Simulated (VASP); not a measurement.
All values below come from PBE GGA, VASP's PBE PAW potentials (set 64) (plane waves; VASP).

VASP ran on this input.

INCAR:
```
# general
SYSTEM  = PtTe2
PREC    = Accurate
ENCUT   = 400
LREAL   = .FALSE.   # projection in real space or not
LASPH   = .TRUE.   # aspherical one-centre terms

# electronic loop
EDIFF   = 1E-6   # SCF stop (eV)
NELM    = 100   # most electronic steps
ALGO    = Normal   # blocked Davidson
LMAXMIX = 6

# smearing
ISMEAR  = 1   # Methfessel-Paxton
SIGMA   = 0.1   # width (eV)

# functional
GGA     = PE

# ions
ISIF    = 2   # forces and stress, cell fixed

# output
LWAVE   = .FALSE.
LCHARG  = .FALSE.
```

POSCAR:
```
PtTe2
10.64880
  0.1930076628  -0.3342990760   0.0000000000
  0.1930076628   0.3342990760   0.0000000000
  0.0000000000   0.0000000000   0.5000000000
Te Pt
2 1
Cartesian
  0.1930076628   0.1114332482   0.1270000000
  0.1930076628  -0.1114332482   0.3730000000
  0.0000000000   0.0000000000   0.0000000000
```

File KPOINTS:
```
K-points
0
G
  2 2 1
0 0 0
```

POTCAR, in this order: Te Pt (PBE.64 set). Program: vasp_std.

Question: What will the output report for the number of irreducible k-points (NKPTS), number of bands (NBANDS), largest plane-wave count, number of space-group operations, FFT grid (NGX, NGY, NGZ)?

Answer: 
| Quantity | Result |
|---|---|
| number of irreducible k-points (NKPTS) | 2 |
| number of bands (NBANDS) | 15 |
| largest plane-wave count | 1414 |
| number of space-group operations | 12 |
| FFT grid (NGX, NGY, NGZ) | 28 × 28 × 36 |

The compound is PtTe2 in the 1T layered structure. The cell was not relaxed at this level. The k-mesh is coarse (spacing up to 1.18 per Å, 2π included), so the run's energy and stress may not be converged in it; the setup counts above are exact for this input. The run is one of a series of settings (KPOINTS 2×2×1 Γ-centred mesh against the base run), some of them coarse on purpose.
